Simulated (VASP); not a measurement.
Here is a VASP 6.6.1 calculation.

INCAR

```
PREC = Accurate ; ENCUT = 520
EDIFF = 1E-6 ; ISMEAR = 0
SIGMA = 0.1 ; LREAL = F
LASPH = T ; NELM = 100
ALGO = Fast ; ISIF = 2
LWAVE = F ; LCHARG = T
LDIPOL = T ; IDIPOL = 3
DIPOL = 0.5 0.5 0.500 ; GGA = PE
IVDW = 12 ; LELF = T
LVHAR = T ; LVACPOTAV = T
NBANDS = 28
```

Contents of KPOINTS:

```
regular mesh
0
Gamma
  15 15 1
```

Contents of POSCAR:

```
Sc2NF2
1.0
    3.1098358907      0.0000000000      0.0000000000
   -1.5549179454      2.6931968830      0.0000000000
    0.0000000000      0.0000000000     34.0000000000
Sc N F
2 1 2
Direct
    0.3333333333      0.6666666667      0.5374820537
    0.6666666667      0.3333333333      0.4625179463
    0.0000000000      0.0000000000      0.5000000000
    0.0000000000      0.0000000000      0.5754000701
    0.0000000000      0.0000000000      0.4245999299
```

Potentials or basis: VASP PAW PBE potentials, release 64 (Sc_sv, N, F).

Launch:

```sh
$ cat potpaw_PBE.64/Sc_sv/POTCAR potpaw_PBE.64/N/POTCAR potpaw_PBE.64/F/POTCAR > POTCAR
$ mpirun -np 1 vasp_std > vasp.out
```

**Question.** Predict the dispersion energy per atom.

**Answer.** -0.188 eV.

**Question.** What does it give for the band gap on the k mesh?

**Answer.** None (metal or under the smearing width).

Forces in eV/Å, atoms in the order of the input:
```
Sc   0.000  0.000  0.029
Sc   0.000  0.000 -0.029
N    0.000  0.000  0.000
F    0.000  0.000  0.042
F    0.000  0.000 -0.042
```

Caveat: an odd number of electrons without spin polarisation forces a metal; a magnetic or distorted state may lie lower.

Timing: the PBE+D3(BJ) single point behind this (5 atoms in its input) needed 3.8 min (wall time) on one MPI rank of Intel Xeon 6975P-C (Granite Rapids). The host was shared with other jobs.
